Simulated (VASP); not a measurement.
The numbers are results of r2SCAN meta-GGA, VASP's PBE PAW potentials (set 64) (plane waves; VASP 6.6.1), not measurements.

Gaps are without spin-orbit coupling.

Order these relaxed crystals by band gap, smallest first: FeSi, P2_13 (198); Sn2GeTe3, P-3m1 (164); SnO2, Pnnm (58); KNaSO4, P-3m1 (164).

Sn2GeTe3, P-3m1 (164) (0.13 eV), FeSi, P2_13 (198) (0.32 eV), SnO2, Pnnm (58) (1.73 eV), KNaSO4, P-3m1 (164) (6.20 eV)
